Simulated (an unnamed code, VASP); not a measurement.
# Li2Mo (Li2Mo in the C11b ordering) in two plane-wave programs

Aim: how closely do two programs agree when they are given the same cell, functional and k mesh? The cell is generated by rule, not measured, and may not be a known phase. Of the first pair: The two relaxations start from unlike cells of this crystal (the structure described is the unnamed code's start), so only their ends are compared.

Calculated with the unnamed code; plane waves, with VASP 6.6.1 beside it; PBEsol.

**1. The structure**

The structure is tetragonal, space group I4/mmm (No. 139). Conventional cell: a = 3.384 Å, b = 3.384 Å, c = 10.153 Å, α = 90.00°, β = 90.00°, γ = 90.00°. Nearest to Mo lie 8 Li at 2.93 Å. Nearest to Li lie 4 Mo at 2.93 Å and 4 Li at 2.93 Å. Farther neighbours are not listed.

Structure file:

```xyz
3
Lattice="3.3842 0.0000 0.0000 0.0000 3.3842 0.0000 1.6921 1.6921 5.0763" Properties=species:S:1:pos:R:3 pbc="T T T"
Mo    0.0000    0.0000    0.0000
Li    3.3842    3.3842    3.3842
Li    1.6921    1.6921    1.6921
```

**2. VASP: relaxation of cell and atoms, PBEsol, pair 1**

The relaxed volume is the usual yardstick between codes: in a stiff, nearly cubic crystal its relative difference is about their pressure difference at one cell divided by the bulk modulus.

Lines of VASP's logs that name or quote its potential files are left out.

Contents of INCAR:

```
SYSTEM = Li2Mo
PREC = Accurate
ENCUT = 750
EDIFF = 1E-07
NELM = 120
ISMEAR = 0
SIGMA = 0.1
LREAL = .FALSE.
ALGO = Normal
GGA = PS
NBANDS = 16
LASPH = .TRUE.
LORBIT = 11
LWAVE = .FALSE.
LCHARG = .FALSE.
ISIF = 3
IBRION = 2
NSW = 80
EDIFFG = -0.005
GGA_COMPAT = .FALSE.
NELMIN = 4
KPAR = 2
```

Contents of POSCAR:

```
Li2Mo
1.0
    2.5282244315      0.0000000000     -0.0000016452
    0.0000000000      2.5282244315     -0.0000016452
    1.2641153679      1.2641153679      7.1175838641
Mo Li
1 2
Direct
    0.0000000000      0.0000000000      0.0000000000
    0.6608311985      0.6608311985      0.6783376041
    0.3391688016      0.3391688016      0.3216623959
```

Contents of KPOINTS:

```
Automatic mesh
0
Gamma
6 6 6
0 0 0
```

Potentials, in the order of the species: Mo_sv and Li_sv (PBE family, release 64).

Launch:

```bash
$ mpirun -np 2 vasp_std
```

Numbers of over 12 decimals in the logs are rounded to 6 here.

What it wrote:

```text
[banner, memory and clock lines left out]
running    2 mpi-ranks, on    1 nodes
 distrk:  each k-point on    1 cores,    2 groups
 distr:  one band on    1 cores,    1 groups

 POSCAR found type information on POSCAR MoLi
 POSCAR found :  2 types and       3 ions
|                                                                             |
|               ----> ADVICE to this user running VASP <----                  |
|                                                                             |
|     You enforced a specific xc type in the INCAR file but a different       |
|     [... a line on the potential file left out ...]
|     I HOPE YOU KNOW WHAT YOU ARE DOING!                                     |
|                                                                             |

 LDA part: xc-table for (Slater+PW92), standard interpolation
 POSCAR, INCAR and KPOINTS ok, starting setup
 FFT: planning ... GRIDC
 FFT: planning ... GRID_SOFT
 FFT: planning ... GRID
 WAVECAR not read
 entering main loop
       N       E                     dE             d eps       ncg     rms          rms(c)
DAV:   1     0.182555141739E+03    0.18256E+03   -0.12217E+04   960   0.167E+03
DAV:   2    -0.552090422310E+01   -0.18808E+03   -0.18369E+03  1224   0.409E+02
DAV:   3    -0.153508018982E+02   -0.98299E+01   -0.97419E+01  1792   0.655E+01
DAV:   4    -0.155408567908E+02   -0.19005E+00   -0.18756E+00  1112   0.104E+01
DAV:   5    -0.155447814515E+02   -0.39247E-02   -0.39238E-02  1432   0.104E+00    0.140E+01
DAV:   6    -0.150011908228E+02    0.54359E+00   -0.39088E+00  1064   0.111E+01    0.300E+00
DAV:   7    -0.148703623433E+02    0.13083E+00   -0.86322E-01  1160   0.276E+00    0.194E+00
DAV:   8    -0.148480350990E+02    0.22327E-01   -0.73067E-02  1160   0.191E+00    0.506E-01
DAV:   9    -0.148470765376E+02    0.95856E-03   -0.41803E-03  1216   0.445E-01    0.158E-01
DAV:  10    -0.148470527171E+02    0.23821E-04   -0.97747E-04  1400   0.170E-01    0.361E-02
DAV:  11    -0.148470606441E+02   -0.79271E-05   -0.39088E-04  1136   0.102E-01    0.266E-02
DAV:  12    -0.148470368564E+02    0.23788E-04   -0.68620E-05  1152   0.335E-02    0.703E-03
DAV:  13    -0.148470351385E+02    0.17180E-05   -0.94053E-06  1256   0.156E-02    0.221E-03
DAV:  14    -0.148470351380E+02    0.46248E-09   -0.33275E-07  1120   0.329E-03
   1 F= -.14847035E+02 E0= -.14842962E+02  d E =-.148470E+02
[...]
2 F= -.14848811E+02 E0= -.14844759E+02  d E =-.177636E-02
[...]
3 F= -.14850089E+02 E0= -.14846287E+02  d E =-.305382E-02
[...]
4 F= -.14850111E+02 E0= -.14846353E+02  d E =-.307601E-02
[...]
5 F= -.14850292E+02 E0= -.14846590E+02  d E =-.181033E-03
[...]
6 F= -.14850298E+02 E0= -.14846587E+02  d E =-.186797E-03
[...]
7 F= -.14850454E+02 E0= -.14846719E+02  d E =-.156003E-03
 trial-energy change:   -0.000156  1 .order   -0.000156   -0.000181   -0.000131
 step:   4.7364(harm=  4.7364)  dis= 0.01012  next Energy=   -14.850624 (dE=-0.326E-03)
 bond charge predicted
       N       E                     dE             d eps       ncg     rms          rms(c)
DAV:   1    -0.148522688023E+02   -0.18148E-02   -0.50322E-01   960   0.565E+00    0.322E-01
DAV:   2    -0.148512005020E+02    0.10683E-02   -0.32414E-02  1232   0.983E-01    0.138E-01
DAV:   3    -0.148506330152E+02    0.56749E-03   -0.41136E-03  1192   0.222E-01    0.434E-02
DAV:   4    -0.148506260851E+02    0.69301E-05   -0.85717E-05  1128   0.739E-02    0.305E-02
DAV:   5    -0.148506256081E+02    0.47702E-06   -0.13528E-05  1496   0.253E-02    0.723E-03
DAV:   6    -0.148506256317E+02   -0.23673E-07   -0.19046E-06  1288   0.875E-03    0.127E-03
DAV:   7    -0.148506257193E+02   -0.87529E-07   -0.68637E-08   640   0.166E-03
   8 F= -.14850626E+02 E0= -.14846825E+02  d E =-.327770E-03
 curvature:  -3.39 expect dE=-0.114E-04 dE for cont linesearch -0.201E-07
 trial: gam= 0.01545 g(F)=  0.557E-07 g(S)=  0.330E-05 ort = 0.108E-05 (trialstep = 0.200E+01)
 search vector abs. value=  0.344E-05
 reached required accuracy - stopping structural energy minimisation
```

OUTCAR, selected parts (step 2):

```text
ion  position               nearest neighbor table
   1  0.000  0.000  0.000-   2 2.90   3 2.90   2 2.90   2 2.90   3 2.90   3 2.90   3 2.90   2 2.90

  LATTYP: Found a body centered tetragonal cell.
 ALAT       =     2.5282244315
 C/A-ratio  =     5.6305013278

 Subroutine GETGRP returns: Found 16 space group operations
 (whereof 16 operations were pure point group operations)

The static configuration has the point symmetry D_4h.

 Found     30 irreducible k-points:

   k-points           NKPTS =     30   k-points in BZ     NKDIM =     30   number of bands    NBANDS=     16

   dimension x,y,z NGX =    24 NGY =   24 NGZ =   70
   dimension x,y,z NGXF=    48 NGYF=   48 NGZF=  140

   ENCUT  =  750.0 eV  55.12 Ry    7.42 a.u.   5.65  5.65 16.39*2*pi/ulx,y,z

   NELECT =      20.0000    total number of electrons

 k-points in reciprocal lattice and weights: Automatic mesh
   0.00000000  0.00000000  0.00000000       0.005
   0.16666667 -0.00000000 -0.00000000       0.037
   0.33333333 -0.00000000 -0.00000000       0.037
   0.50000000 -0.00000000  0.00000000       0.019
   0.16666667  0.16666667 -0.00000000       0.037
   0.33333333  0.16666667 -0.00000000       0.074
   0.50000000  0.16666667 -0.00000000       0.074
  -0.33333333  0.16666667  0.00000000       0.074
  -0.16666667  0.16666667  0.00000000       0.019
[...]
-0.16666667 -0.16666667  0.33333333       0.019
   0.00000000  0.00000000  0.50000000       0.005

 average (electrostatic) potential at core
       1 -75.9431       2 -59.5829       3 -59.5829

 E-fermi :   4.6205

 k-point     1 :       0.0000    0.0000    0.0000
  band No.  band energies     occupation
    ...
      7      -0.4149      2.00000
      8       1.1706      2.00000
      9       1.5617      2.00000
     10       3.3136      2.00000
     11       3.4992      2.00000
     12       7.7293      0.00000
     13       7.7293      0.00000
     14       9.8453      0.00000
     15      10.8658      0.00000
     16      14.7256      0.00000

 k-point     2 :       0.1667   -0.0000   -0.0000
  band No.  band energies     occupation
    ...
      7       0.3342      2.00000
      8       1.7538      2.00000
      9       2.4930      2.00000
     10       3.0459      2.00000
     11       4.0687      2.00000
     12       6.6855      0.00000
     13       7.8864      0.00000
     14       8.7433      0.00000
     15      11.7994      0.00000
     16      14.8448      0.00000

 k-point     3 :       0.3333   -0.0000   -0.0000
  band No.  band energies     occupation
    ...
      5     -29.5654      2.00000
      6     -28.6345      2.00000
      7       1.5799      2.00000
      8       2.1079      2.00000
      9       2.7202      2.00000
     10       4.7708      0.03352
     11       5.6006      0.00000
     12       6.7280      0.00000
     13       7.0273      0.00000
     14       8.2182      0.00000
    ...

  Total        0.0025763      0.0025763      0.0138515      0.0000000      0.0000000      0.0000000
  in kB        0.0894987      0.0894987      0.4811934      0.0000000      0.0000002      0.0000002
  external PRESSURE =       0.2200636 kB  Pullay stress =       0.0000000 kB

  energy-cutoff  :      750.00
  volume of cell :       46.12
      direct lattice vectors                 reciprocal lattice vectors
     2.522862396 -0.000000000 -0.000001651     0.396375120 -0.000000045 -0.069003281
    -0.000000000  2.522862396 -0.000001651    -0.000000045  0.396375120 -0.069003281
     1.261434410  1.261434410  7.246049049     0.000000090  0.000000090  0.138006211

 POSITION                                       TOTAL-FORCE (eV/Angst)
 -----------------------------------------------------------------------------------
      0.00000      0.00000     -0.00000         0.000000      0.000000      0.000000
      2.52286      2.52286      4.92778        -0.000000     -0.000000     -0.000760
      1.26143      1.26143      2.31827         0.000000      0.000000      0.000760
 -----------------------------------------------------------------------------------
    total drift:                               -0.000000     -0.000000      0.000000

  FREE ENERGIE OF THE ION-ELECTRON SYSTEM (eV)
  ---------------------------------------------------
  free  energy   TOTEN  =       -14.8506257193 eV

  energy  without entropy=      -14.8430250716  energy(sigma->0) =      -14.84682540

 reached required accuracy - stopping structural energy minimisation

 total charge
# of ion       s       p       d       tot
------------------------------------------
    1        2.395   6.108   4.137  12.640
    2        2.041   0.078   0.000   2.119
    3        2.041   0.078   0.000   2.119
--------------------------------------------------
tot          6.477   6.264   4.137  16.877

[... 3 further parts left out ...]
```

CONTCAR:

```
Li2Mo
   1.00000000000000
     2.5228623957562522   -0.0000000000000065   -0.0000016511925944
    -0.0000000000000065    2.5228623957562522   -0.0000016511925944
     1.2614344100753863    1.2614344100753863    7.2460490493223615
  Mo              Li
     1     2
Direct
     0.0000000000000000    0.0000000000000000    0.0000000000000000
     0.6599678768978821    0.6599678768978821    0.6800642473037490
     0.3400321232021199    0.3400321232021199    0.3199357526962510
```

The run keeps the 16 symmetry operations of its start, so it cannot find a distortion of lower symmetry.

**3. The unnamed code: relaxation of cell and atoms, PBEsol, pair 1**

The unnamed code runs on its default PAW (the set named soft_2) files.

Its own start cell and the same functional, mesh and smearing now go to the unnamed code, which takes its cutoff from its data sets.

Contents of input.yaml:

```yaml
crystal:
  lattice:
    - [3.38417, 0.0, 0.0]
    - [0.0, 3.38417, 0.0]
    - [1.69209, 1.69209, 5.07626]
  atoms:
    - { symbol: Mo, position: [0.0, 0.0, 0.0] }
    - { symbol: Li, position: [0.66666667, 0.66666667, 0.66666667] }
    - { symbol: Li, position: [0.33333333, 0.33333333, 0.33333333] }
kpoints:
  mp_grid: { grid: [6, 6, 6] }
hamiltonian:
  xc: pbesol
scf:
  occupations: { method: gaussian, width: 0.1 }
output:
  forces: true
  stress: true
  eigenvalues: true
relax:
  adjacent_minimum: "off"
  f_tol: 0.05
  max_steps: 80
  cell: { stress_tol: 0.5 }
```

Launch:

```bash
$ dft run input.yaml --threads 4 --pin off --max-ram 8192MiB --backend cpu --events-out ev --progress --plain --runs-dir out
```

What it wrote:

```text
The last accepted step is kept in <dir> (removed where the run ends without a failure and the disk answers)
Engine: dft, x86_64-unknown-linux-gnu
Pseudopotentials: kind: paw
Pseudopotential: Mo, paw, valence charge 14, recommended cutoff 420 eV (normal), Mo.paw
Pseudopotential: Li, paw, valence charge 3, recommended cutoff 420 eV (normal), Li.paw
Functional definition: PBEsol
  exchange = pbesol_x
  correlation = pbesol_c
Crystal: 3 atoms, lattice volume = 58.136 Å³
Basis set: ecut = 420 eV, 1157 PW (Γ), exchange–correlation on 48×48×80 points (8 copies of the dense FFT grid, shifted against one another)
Bands: 14, of which v1, the nominal top of the filled ones, is band 10 counted from 1 (9 counted from 0)
Symmetry: 16 space group operations
Space group: I4/mmm (ITA 139), of the structure as read, at distance tolerance 3.9e-5 Å
k-points: 30 of 216
Non-local potential: Mo, projectors of the file, l = 0: 3, l = 1: 2, l = 2: 2, l = 3: 1
Non-local potential: Li, projectors of the file, l = 0: 3, l = 1: 2, l = 2: 1
PAW form: soft (Blöchl's): semilocal exchange-correlation on the pseudo side does not see the compensation charge
PAW frozen core: Mo, regenerated for the run's functional, and the local potential with it (the file was generated under x = pbe(κ = 0.804, μ = 0.219515), c = pbe(β = 0.066725))
PAW one-centre angular grid: Mo, 590 points (default); XC on 64 Gauss nodes
PAW one-centre angular grid: Li, 110 points (default); XC on 64 Gauss nodes
Initial density: superposition of atomic densities (neutral atoms: chi_scale 0, normalization atom), corrected by the library's trained network
Initial wavefunctions: pseudopotential atomic-orbital guess
Functional: x = pbesol(κ = 0.804, μ = 0.123457), c = pbesol(β = 0.046)
SCF iter   1: F=—  HF=-5300.113169 eV  |F-HF|=—  |Δ(HF+E_count)|=         —  Δρ=1.00e-2  dr2=3.97e-2  ethr=1.77e-3  ⟨swp⟩=3.7  Hψ=1887  notcnv=0
preconditioner: auto → Kerker (q_TF=auto, 2.284 Å⁻¹)  [metal: Δε(μ)=0.063 eV  Ē_g=2.859 eV  σ=0.100 eV  W_gap=0.34  n_scr=10 (ndim 8)  ℏωp=13.8 eV  f_vac=0.000  D(μ)=4.25/eV (n_scr^D=48)]
SCF iter   2: F=—  HF=-5300.103103 eV  |F-HF|=—  |Δ(HF+E_count)|=   1.01e-2  Δρ=4.12e-3  dr2=7.94e-3  ethr=1.99e-4  ⟨swp⟩=1.0  Hψ=660  notcnv=0
SCF iter   3: F=—  HF=-5300.100995 eV  |F-HF|=—  |Δ(HF+E_count)|=   2.11e-3  Δρ=7.87e-4  dr2=2.83e-4  ethr=3.97e-5  ⟨swp⟩=2.3  Hψ=641  notcnv=0
SCF iter   4: F=—  HF=-5300.100949 eV  |F-HF|=—  |Δ(HF+E_count)|=   4.59e-5  Δρ=1.84e-4  dr2=3.27e-5  ethr=1.42e-6  ⟨swp⟩=1.1  Hψ=438  notcnv=0
SCF iter   5: F=—  HF=-5300.100936 eV  |F-HF|=—  |Δ(HF+E_count)|=   1.34e-5  Δρ=9.10e-5  dr2=4.05e-6  ethr=1.63e-7  ⟨swp⟩=2.9  Hψ=720  notcnv=0
SCF iter   6: F=—  HF=-5300.100935 eV  |F-HF|=—  |Δ(HF+E_count)|=   1.10e-6  Δρ=1.28e-5  dr2=2.13e-7  ethr=2.02e-8  ⟨swp⟩=2.6  Hψ=671  notcnv=0
SCF iter   7: F=-5300.100935 eV  HF=-5300.100935 eV  |F-HF|=8.08e-9  |Δ(HF+E_count)|=   3.74e-8  Δρ=2.92e-6  dr2=1.28e-8  ethr=5.00e-10  ⟨swp⟩=4.1  Hψ=1268  notcnv=0
SCF 1 converged in 7 iterations: F = -5300.100935 eV  dr2 = 1.28e-8
  greatest PAW one-centre occupation: 1.000 electrons in one spin orbital (limit 2), on the Li atom at site 2 (counted from 0), in its partial waves of l = 0
relax step   1: F+E_penalty+E_count = -5300.10093491 eV  Δ(F+E_penalty+E_count) = +0.000e0 eV  max|allowed force component| = 1.440e-1 eV/Å  Δτ_max = 0.0000 Å  P = -12.135 GPa  Ω = 58.136 Å³  (7 SCF iters, dr2 threshold 1.00e-7 eV, accepted)
[...]
relax step  16: F+E_penalty+E_count = -5302.58129881 eV  Δ(F+E_penalty+E_count) = -3.289e-2 eV  max|allowed force component| = 8.729e-3 eV/Å  Δτ_max = 0.0138 Å  P = +1.014 GPa  Ω = 44.656 Å³  energy of the carried Pulay correction = -6.640e-5 eV  (6 SCF iters, dr2 threshold 3.00e-7 eV, accepted)
[...]
relax step  17: F+E_penalty+E_count = -5302.59643201 eV  Δ(F+E_penalty+E_count) = -1.513e-2 eV  max|allowed force component| = 9.288e-3 eV/Å  Δτ_max = 0.0188 Å  P = +0.205 GPa  Ω = 45.920 Å³  energy of the carried Pulay correction = -1.450e-4 eV  (6 SCF iters, dr2 threshold 3.00e-7 eV, accepted)
[...]
relax step  18: F+E_penalty+E_count = -5302.59660770 eV  Δ(F+E_penalty+E_count) = -1.757e-4 eV  max|allowed force component| = 9.281e-3 eV/Å  Δτ_max = 0.0000 Å  P = +0.210 GPa  Ω = 45.920 Å³  stress off target by 4.98e-1 GPa  SCF on the basis re-selected at this cell (its energy is not comparable with the rows above)  (6 SCF iters)
basis re-selected at this cell: Δ(F+E_penalty+E_count) = -1.757e-4 eV, ΔP = +0.004 GPa vs the last step (what re-selecting the basis moved, of the pressure what is left beyond the Pulay correction that the steps carried, after the strain that the cell walked since its last selection, with what the two solves' SCF thresholds leave and, on support functions, any second-order correction that the steps lacked; it is no measure of the basis error at this ecutwfc). The dense FFT grid was sized anew with the basis: this SCF ran on 18×18×50 points, the steps before it on 18×18×48, so part of this shift can come from that change (see relax.cell in the input reference). [rest of the remark cut]
SCF converged after 6 iterations
Free energy (F): -5302.596608 eV
Harris-Foulkes:  -5302.596608 eV  (|F-HF|=1.82e-12)
Internal energy: -5302.588894 eV  (E = F + TS)
E sigma→0 (E₀):  -5302.592751 eV
Entropy (-TS):   -0.007713 eV (-2.571 meV/atom)
Fermi energy:    7.901647 eV
--- Per-component energies (eV) ---
  E_band       = -361.020673
  E_kinetic    = 486.689343
  E_local      = -2352.863121  (includes V_loc(G=0)·N_el)
  E_nonlocal   = 81.057709
  E_hartree    = 924.300038
  E_xc         = -202.750026
  E_vxc        = -254.874884  (∫ρ·V_xc dr)
  E_paw        = -3183.884950  (= ΣΔE_a)
  E_vpaw       = -169.629801  (= ΣTr[D̂ρ^β])
  E_aug_tail   = 0.000066  (compensation charges beyond the density's cutoff)
  E_ewald      = -1055.347253
  E_core_change = 0.209299  (= ΣΔE_core)
  E_smearing   = -0.007713  (= −TS)
  E_closure    = -0.000000  (closes the sum)
  Σ components = -5302.596608   (vs F -5302.596608, Δ=0.00e0)
--- Forces (eV/Å), atoms counted from 1 ---
  atom   1  Mo    -0.00000000     0.00000000     0.00000000
  atom   2  Li    -0.00000000    -0.00000000    -0.00928144
  atom   3  Li     0.00000000     0.00000000     0.00928144
  max |Σ_I F_I| component: 1.73e-18 eV/Å
--- Stress (GPa, compression-positive) ---
        0.065057       0.000000       0.000000
        0.000000       0.065057       0.000000
        0.000000       0.000000       0.498473
  P = ⅓ Tr σ = 0.2095 GPa (2.095 kbar)
--- Band table (eV; the first three rows and the last of 30) ---
  k-point 0: bands = [... 6 lower, 2.8730, 4.4491, 4.8419, 6.6079, 6.7920, 11.0100, 11.0100, 13.1260]
  k-point 1: bands = [... 6 lower, 2.8857, 4.4491, 4.8691, 6.1205, 7.3159, 11.0102, 11.0102, 13.1260]
  k-point 2: bands = [... 6 lower, 2.9121, 4.4491, 4.9505, 5.6740, 7.8221, 11.0106, 11.0106, 13.1260]
  k-point 29: bands = [... 6 lower, 3.2627, 6.4922, 6.5010, 9.8140, 12.3987, 12.7958, 14.2338, 15.1206]
--- Relaxed structure (16 steps of the walk, 16 accepted, 2 SCFs on fresh bases) ---
  F+E_penalty+E_count = -5302.59660770 eV   max|allowed force component| = 9.281e-3 eV/Å   (the final SCF, on the basis selected at the relaxed cell)
  cell:  # Å, volume = 45.9201 Å³
    - [2.521936, -3.056767899578235e-13, -1.2420247223831456e-6]
    - [-3.0567679006734747e-13, 2.521936, -1.2420247226055356e-6]
    - [1.260972, 1.260972, 7.219958]
  atoms:
    - { symbol: Mo, position: [-1.7086785092505843e-19, -1.7086573256261117e-19, 3.417325897361223e-19] }
    - { symbol: Li, position: [0.659963, 0.659963, 0.680074] }
    - { symbol: Li, position: [0.340037, 0.340037, 0.319926] }
```

The job ended after 5.6 s (4 threads of Intel Xeon 6975P-C (Granite Rapids), shared host; peak memory 0.39 GiB).

**4. Side by side**

Known differences besides the potentials themselves: the cutoff is 420 eV in the unnamed code and 750 eV in VASP; the unnamed code makes its cores anew for this functional, VASP keeps those of its PBE data sets; the unnamed code adds a Pulay correction to the stress that steers its cell, VASP none. Total energies have different zeros and are not compared.

Both answers:

| quantity | unnamed code | VASP | difference |
| --- | --- | --- | --- |
| volume (Å³) | 45.92 | 46.12 | -0.43 % |
| edge a after relaxation, in the typed setting (Å) | 2.522 | 2.523 | -0.04 % |
| edge c after relaxation, in the typed setting (Å) | 7.437 | 7.462 | -0.34 % |

[end of part 1 of 2]

[Lines on the potential files, build, host, timing and source positions are cut from VASP's logs without a mark.]

[Logs are printed without paths, hosts, clocks, repeated set-up lines and the standing remarks that a program may print on its own settings, such as how far it seeks lower states.]

[Hosts, paths, dates, database ids (printed as entryN), source tags and the programs' standing remarks are cut or masked in the printed files.]

[VASP runs that did not converge can be left out without a line of their own.]
